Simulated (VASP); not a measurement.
# Na2Sb (P4/mmm) in VASP: reference runs

Reference runs on Na2Sb: the cell as given.

All numbers are computed with VASP 6.6.1; they aren't measurements. Logs are shortened: lines on timing, memory, paths and dates and some standing lists are left out, and cuts for length are marked.

## 1. The crystal as given

The structure is tetragonal, space group P4/mmm (No. 123). The conventional cell has a = 3.286 Å, b = 3.286 Å, c = 4.642 Å, α = 90.00°, β = 90.00°, γ = 90.00°. Na (site symmetry mmm) has 4 Na at 2.32 Å as nearest neighbours. Sb (site symmetry 4/mmm) is surrounded by 8 Na at 2.84 Å.

The cell was built by a generator and needn't be a form met in nature.

## 2. Single point, PBE

INCAR

```
SYSTEM = Na2Sb
PREC = Accurate
ENCUT = 520
EDIFF = 1E-7
ISMEAR = -1
SIGMA = 0.05
LREAL = .FALSE.
LASPH = .TRUE.
NELM = 60
ALGO = Normal
ISIF = 2
LWAVE = .FALSE.
LCHARG = .TRUE.
GGA = PE
LELF = .TRUE.
LVHAR = .TRUE.
NBANDS = 16
```

KPOINTS

```
regular mesh
0
G
  8 8 6
  0 0 0
```

POSCAR

```
Na2Sb
1.0
    3.2864363100      0.0000000000      0.0000000000
    0.0000000000      3.2864363100      0.0000000000
    0.0000000000      0.0000000000      4.6420225200
Na Sb
2 1
Direct
    0.5000000000      0.0000000000      0.5000000000
    0.0000000000      0.5000000000      0.5000000000
    0.0000000000      0.0000000000      0.0000000000
```

Potentials or basis: VASP PAW PBE potentials, release 64 (Na_pv, Sb).

Launch:

```console
$ cat potpaw_PBE.64/Na_pv/POTCAR potpaw_PBE.64/Sb/POTCAR > POTCAR
$ mpirun -np 1 vasp_std > vasp.out
```

OUTCAR:

```text
SYSTEM = Na2Sb
   PREC = Accurate
   ENCUT = 520
   EDIFF = 1E-7
   ISMEAR = -1
   LREAL = .FALSE.
   LASPH = .TRUE.
   NELM = 60
   ISIF = 2
   GGA = PE

 ion  position               nearest neighbor table
   1  0.500  0.000  0.500-   2 2.32   2 2.32   2 2.32   2 2.32   3 2.84   3 2.84   3 2.84   3 2.84

   2  0.000  0.500  0.500-   1 2.32   1 2.32   1 2.32   1 2.32   3 2.84   3 2.84   3 2.84   3 2.84

   3  0.000  0.000  0.000-   1 2.84   2 2.84   1 2.84   2 2.84   2 2.84   2 2.84   1 2.84   1 2.84

  LATTYP: Found a simple tetragonal cell.
 ALAT       =     3.2864363100
 C/A-ratio  =     1.4124790752

  Lattice vectors:

 A1 = (   3.2864363100,   0.0000000000,   0.0000000000)
 A2 = (   0.0000000000,   3.2864363100,   0.0000000000)
 A3 = (   0.0000000000,   0.0000000000,   4.6420225200)

Analysis of symmetry for initial positions (statically):
=====================================================================
 Subroutine PRICEL returns:
 Original cell was already a primitive cell.

 Routine SETGRP: Setting up the symmetry group for a
 simple tetragonal supercell.

 Subroutine GETGRP returns: Found 16 space group operations
 (whereof 16 operations were pure point group operations)
 out of a pool of 16 trial point group operations.

The static configuration has the point symmetry D_4h.

Analysis of symmetry for dynamics (positions and initial velocities):
=====================================================================
 Subroutine PRICEL returns:
 Original cell was already a primitive cell.

 Routine SETGRP: Setting up the symmetry group for a
 simple tetragonal supercell.

 Subroutine GETGRP returns: Found 16 space group operations
 (whereof 16 operations were pure point group operations)
 out of a pool of 16 trial point group operations.

The dynamic configuration has the point symmetry D_4h.

 Subroutine INISYM returns: Found 16 space group operations
 (whereof 16 operations are pure point group operations),
 and found     1 'primitive' translations

----------------------------------------------------------------------------------------

                                     Primitive cell

  volume of cell :      50.1369

  direct lattice vectors                    reciprocal lattice vectors
     3.286436310  0.000000000  0.000000000     0.304280961  0.000000000  0.000000000
     0.000000000  3.286436310  0.000000000     0.000000000  0.304280961  0.000000000
     0.000000000  0.000000000  4.642022520     0.000000000  0.000000000  0.215423341

  length of vectors
     3.286436310  3.286436310  4.642022520     0.304280961  0.304280961  0.215423341

  position of ions in fractional coordinates (direct lattice)
     0.500000000  0.000000000  0.500000000
     0.000000000  0.500000000  0.500000000
     0.000000000  0.000000000  0.000000000

  ion indices of the primitive-cell ions
   primitive index   ion index
                 1           1
                 2           2
                 3           3

----------------------------------------------------------------------------------------

 KPOINTS: regular mesh

Automatic generation of k-mesh.
 Grid dimensions read from file:
 generate k-points for:    8    8    6

 Generating k-lattice:

  Cartesian coordinates                     Fractional coordinates (reciprocal lattice)
     0.038035120  0.000000000  0.000000000     0.125000000  0.000000000  0.000000000
     0.000000000  0.038035120  0.000000000     0.000000000  0.125000000  0.000000000
     0.000000000  0.000000000  0.035903890     0.000000000  0.000000000  0.166666667

  Length of vectors
     0.038035120  0.038035120  0.035903890

  Shift w.r.t. Gamma in fractional coordinates (k-lattice)
     0.000000000  0.000000000  0.000000000

 Subroutine IBZKPT returns following result:
 ===========================================

 Found     60 irreducible k-points:

 Following reciprocal coordinates:
            Coordinates               Weight
  0.000000  0.000000  0.000000      1.000000
  0.125000  0.000000  0.000000      4.000000
  0.250000  0.000000  0.000000      4.000000
  0.375000  0.000000  0.000000      4.000000
  0.500000  0.000000  0.000000      2.000000
  0.125000  0.125000  0.000000      4.000000
[... 16 lines left out ...]
  0.375000  0.125000  0.166667     16.000000
  0.500000  0.125000  0.166667      8.000000
 [... further k-points ...]
   k-points           NKPTS =     60   k-points in BZ     NKDIM =     60   number of bands    NBANDS=     16
   number of dos      NEDOS =    301   number of ions     NIONS =      3
   total plane-waves  NPLWV =  20736
   dimension x,y,z NGX =    24 NGY =   24 NGZ =   36
   dimension x,y,z NGXF=    48 NGYF=   48 NGZF=   72
   ions per type =               2   1
   NGX,Y,Z   is equivalent  to a cutoff of  12.14, 12.14, 12.89 a.u.
   NGXF,Y,Z  is equivalent  to a cutoff of  24.28, 24.28, 25.79 a.u.
 SYSTEM =  Na2Sb
   PREC   = accura    normal or accurate (medium, high low for compatibility)
   ISTART =      0    job   : 0-new  1-cont  2-samecut
   ICHARG =      2    charge: 1-file 2-atom 10-const
   ISPIN  =      1    spin polarized calculation?
   LNONCOLLINEAR =      F non collinear calculations
   LSORBIT =      F    spin-orbit coupling
   LASPH  =      T    aspherical Exc in radial PAW
   ENCUT  =  520.0 eV  38.22 Ry    6.18 a.u.   6.11  6.11  8.63*2*pi/ulx,y,z
   NELM   =     60;   NELMIN=  2; NELMDL= -5     # of ELM steps
   EDIFF  = 0.1E-06   stopping-criterion for ELM
   LREAL  =      F    real-space projection
   EDIFFG = 0.1E-05   stopping-criterion for IOM
   NSW    =      0    number of steps for IOM
   IBRION =     -1    ionic relax: 0-MD 1-quasi-New 2-CG
   NFREE  =      0    steps in history (QN), initial steepest desc. (CG)
   ISIF   =      2    stress and relaxation
   ISYM   =      2    0-nonsym 1-usesym 2-fastsym
   POTIM  = 0.5000    time-step for ionic-motion
   TEBEG  =    0.0;   TEEND  =   0.0 temperature during run
   PSTRESS=    0.0 pullay stress
   NELECT =      19.0000    total number of electrons
   NUPDOWN=      -1.0000    fix difference up-down
   EMIN   =  10.00;   EMAX   =-10.00  energy-range for DOS
   EFERMI =   0.00;   METHOD = LEGACY
   ISMEAR =    -1;   SIGMA  =   0.05  broadening in eV -4-tet -1-fermi 0-gaus
   EFERMI_NEDOS =   21; number of points for ismear=-14 and -15
   IALGO  =     38    algorithm
   IMIX   =      4    mixing-type and parameters
     AMIX     =   0.40;   BMIX     =  1.00
     AMIX_MAG =   1.60;   BMIX_MAG =  1.00
  volume/ion in A,a.u.               =      16.71       112.78
  Fermi-wavevector in a.u.,A,eV,Ry     =   1.184696  2.238750 19.095829  1.403504
  Thomas-Fermi vector in A             =   2.320905
   LORBIT       =      0    0 simple, 1 ext, 2 COOP (PROOUT), +10 PAW based schemes
   GGA     = PE    functional components
[... 5 lines left out ...]
 non-spin polarized calculation
  energy-cutoff  :      520.00
  volume of cell :       50.14
 maximum number of plane-waves:      1384
   NGX = 13   NGY = 13   NGZ = 17

 number of electron      18.9999997 magnetization

 Free energy of the ion-electron system (eV)
  ---------------------------------------------------
  ext. energy  EPLUGINS =         0.00000000
  ---------------------------------------------------
  free energy    TOTEN  =        -3.66201159 eV

  energy without entropy =       -3.65160729  energy(sigma->0) =       -3.65680944

 E-fermi :   8.2584     XC(G=0): -10.2708

 val. band max:        8.2356805285   @ k =   0.1250   0.1250   0.0000
 cond. band min:       8.2607037209   @ k =   0.1250   0.1250   0.0000
 fundamental gap:      0.0250231924
 Fermi energy:         8.2583928426

 k-point     1 :       0.0000    0.0000    0.0000
  band No.  band energies     occupation
      1     -18.9397      2.00000
      2     -18.9397      2.00000
      3     -18.4597      2.00000
      4     -18.1175      2.00000
      5     -18.0592      2.00000
      6     -18.0592      2.00000
[... 8 lines left out ...]
     15      17.4661      0.00000
     16      17.6396      0.00000

 k-point     2 :       0.1250    0.0000    0.0000
  band No.  band energies     occupation
      1     -18.9187      2.00000
      2     -18.9071      2.00000
      3     -18.4451      2.00000
      4     -18.1289      2.00000
      5     -18.1067      2.00000
      6     -18.0934      2.00000
[... 8 lines left out ...]
     15      17.6439      0.00000
     16      17.9891      0.00000

 k-point     3 :       0.2500    0.0000    0.0000
  band No.  band energies     occupation
      1     -18.8542      2.00000
      2     -18.8141      2.00000
      3     -18.4041      2.00000
      4     -18.2349      2.00000
      5     -18.1901      2.00000
      6     -18.1621      2.00000
[... 8 lines left out ...]
     15      18.1707      0.00000
     16      18.7494      0.00000

 k-point     4 :       0.3750    0.0000    0.0000
  band No.  band energies     occupation
      1     -18.7441      2.00000
      2     -18.6747      2.00000
      3     -18.4078      2.00000
      4     -18.3448      2.00000
      5     -18.3333      2.00000
      6     -18.2137      2.00000
[... 8 lines left out ...]
     15      17.4381      0.00000
     16      18.7825      0.00000
[... 324 lines left out ...]
 k-point    22 :       0.2500    0.1250    0.1667
  band No.  band energies     occupation
      1     -18.9763      2.00000
      2     -18.6541      2.00000
      3     -18.4117      2.00000
      4     -18.3957      2.00000
      5     -18.1702      2.00000
      6     -18.0702      2.00000
[... 8 lines left out ...]
     15      17.3944      0.00000
     16      17.6210      0.00000

 k-point    23 :       0.3750    0.1250    0.1667
  band No.  band energies     occupation
      1     -18.9137      2.00000
      2     -18.6075      2.00000
      3     -18.4865      2.00000
      4     -18.3401      2.00000
      5     -18.2179      2.00000
      6     -18.1654      2.00000
[... 8 lines left out ...]
     15      16.2366      0.00000
     16      18.0572      0.00000

 k-point    24 :       0.5000    0.1250    0.1667
  band No.  band energies     occupation
      1     -18.8099      2.00000
      2     -18.7602      2.00000
      3     -18.3446      2.00000
      4     -18.2837      2.00000
      5     -18.2800      2.00000
      6     -18.2746      2.00000
[... 8 lines left out ...]
     15      16.8968      0.00000
     16      18.0985      0.00000

 [... further k-points ...]

------------------------ aborting loop because EDIFF is reached ----------------------------------------

  FORCE on cell =-STRESS in cart. coord.  units (eV):
  Direction    XX          YY          ZZ          XY          YZ          ZX
  --------------------------------------------------------------------------------------
  -------------------------------------------------------------------------------------
  Total       12.3360145     12.3360145      8.9524844      0.0000000      0.0000000     -0.0000000
  in kB      394.2101224    394.2101224    286.0859123      0.0000000      0.0000000     -0.0000000
  external PRESSURE =     358.1687191 kB  Pullay stress =       0.0000000 kB

 VOLUME and BASIS-vectors are now :
 -----------------------------------------------------------------------------
  energy-cutoff  :      520.00
  volume of cell :       50.14
      direct lattice vectors                 reciprocal lattice vectors
     3.286436310  0.000000000  0.000000000     0.304280961  0.000000000  0.000000000
     0.000000000  3.286436310  0.000000000     0.000000000  0.304280961  0.000000000
     0.000000000  0.000000000  4.642022520     0.000000000  0.000000000  0.215423341

 POSITION                                       TOTAL-FORCE (eV/Angst)
 -----------------------------------------------------------------------------------
      1.64322      0.00000      2.32101         0.000000      0.000000      0.000000
      0.00000      1.64322      2.32101         0.000000      0.000000      0.000000
      0.00000      0.00000      0.00000         0.000000      0.000000      0.000000
 -----------------------------------------------------------------------------------
    total drift:                                0.000000      0.000000     -0.000000

  FREE ENERGIE OF THE ION-ELECTRON SYSTEM (eV)
  ---------------------------------------------------
  free  energy   TOTEN  =        -3.6620115856 eV

  energy  without entropy=       -3.6516072918  energy(sigma->0) =       -3.65680944
```

Wall time 18 s (1 thread of Intel Xeon Platinum 8488C (Sapphire Rapids), shared host); peak memory 0.18 GiB.

Results:

| Property | Result |
| --- | --- |
| Free energy | -3.6620 eV |
| Pressure | 35.8 GPa |
| Band gap on the k mesh | none (metal or under the smearing width) |

Stress tensor (GPa, compression positive):
```
39.42  0.00  0.00
 0.00 39.42  0.00
 0.00  0.00 28.61
```

Caveat: the pressure on the cell as given is tens of GPa.
